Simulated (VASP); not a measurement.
ScIn3N2: relaxation of cell and atoms with PBE

The system is ScIn3N2.

```
Sc In N
1.0
     5.59040    0.00000    0.00000
    -2.79520    4.84143    0.00000
     0.00000    0.00000    4.76154
Sc In N
1 3 2
Direct
  0.00000 0.00000 0.50000
  0.00000 0.50000 0.00000
  0.50000 0.00000 0.00000
  0.50000 0.50000 0.00000
  0.33333 0.66667 0.68368
  0.66667 0.33333 0.31632
```

The cell was built by a generator and needn't be a form met in nature.

- Program: VASP 6.6.1
- Task: relaxation of cell and atoms
- Functional: PBE
- Potentials or basis: VASP PAW PBE potentials, release 64 (Sc_sv, In_d, N)
- Cutoff: 520 eV
- k mesh: 3 × 3 × 3
- Occupations: gaussian, width 0.15 eV
- Spin: no spin polarisation
- Further INCAR settings: PREC = Normal; ALGO = Fast; EDIFF = 0.0001; IBRION = 2; EDIFFG = -0.08; NSW = 24; ISIF = 3

| Property | Result |
| --- | --- |
| Relaxed volume | 17.66 Å³/atom |
| Relaxed cell | a = 5.954 Å, b = 5.954 Å, c = 3.451 Å, α = 90.00°, β = 90.00°, γ = 120.00° |
| Space group after relaxing (to 0.05 Å) | P6/mmm (No. 191) |
| Energy gained by relaxing | 514.7 meV/atom |
| Ionic steps | 20 |
| Pressure after relaxing | 0.0 GPa |
| Largest force after relaxing | 0.063 eV/Å |
| Band gap on the k mesh | none (metal or under the smearing width) |

Forces on the atoms (eV/Å):
```
Sc   0.000  0.000  0.000
In   0.000  0.000  0.000
In   0.000  0.000  0.000
In   0.000  0.000  0.000
N    0.000  0.000  0.063
N    0.000  0.000 -0.063
```

Step by step:
| step | energy change (eV) | largest force (eV/Å) | pressure (GPa) | volume (Å³) |
| --- | --- | --- | --- | --- |
| 1 | 0.0000 | 1.0149 | 1.68 | 128.87 |
| 2 | -0.6849 | 0.4634 | -2.93 | 132.79 |
| 3 | -1.1392 | 0.0989 | -6.23 | 136.10 |
| 4 | -1.4644 | 0.3565 | -10.05 | 140.51 |
| 5 | -1.3954 | 0.1685 | -8.43 | 138.94 |
| 6 | -1.7840 | 0.0413 | -7.62 | 134.01 |
| 7 | -2.3765 | 0.4379 | -3.09 | 118.13 |
| 8 | -2.3811 | 0.4187 | -4.25 | 121.14 |
| 9 | -2.3878 | 0.4325 | -3.93 | 120.11 |
| 10 | -2.4862 | 0.6952 | -1.95 | 117.01 |
| 11 | -2.5330 | 1.0152 | 0.37 | 113.70 |
| 12 | -2.5345 | 1.0819 | 1.12 | 113.02 |
| 13 | -2.6052 | 1.0254 | 0.54 | 112.49 |
| 14 | -2.7830 | 0.8245 | -0.51 | 110.82 |
| 15 | -2.9376 | 0.4160 | -0.77 | 107.13 |
| 16 | -3.0359 | 0.0966 | 1.60 | 104.17 |
| 17 | -3.0394 | 0.0378 | 2.00 | 103.70 |
| 18 | -3.0766 | 0.0912 | -1.64 | 108.00 |
| 19 | -3.0810 | 0.0553 | -0.62 | 106.92 |
| 20 | -3.0882 | 0.0630 | 0.00 | 105.96 |

Final structure:
```
CELL_PARAMETERS angstrom
5.95444 0.00000 0.00000
-2.97722 5.15669 0.00000
0.00000 0.00000 3.45089
ATOMIC_POSITIONS crystal
Sc 0.00000 0.00000 0.50000
In 0.00000 0.50000 0.00000
In 0.50000 0.00000 0.00000
In 0.50000 0.50000 0.00000
N 0.33333 0.66667 0.49551
N 0.66667 0.33333 0.50449
```

Levels at points of the mesh, in eV from the Fermi level:
| k point | band 28 | band 29 | band 30 | band 31 | band 32 | band 33 |
| --- | --- | --- | --- | --- | --- | --- |
| (0.00, 0.00, 0.00) | -1.22 | 0.00 | 0.57 | 0.57 | 1.23 | 1.23 |

It took 5 min on 1 thread of Intel(R) Xeon(R) Platinum 8488C (Sapphire Rapids) (shared host), peak memory 0.19 GiB.

Caveat: the k mesh is coarse (spacing up to 0.44 Å⁻¹), so the values aren't converged; the volume moved by over 15 % at a fixed basis, so the end points are rough; the relaxation stopped at a loose force limit of 0.08 eV/Å, so its end isn't a converged minimum.
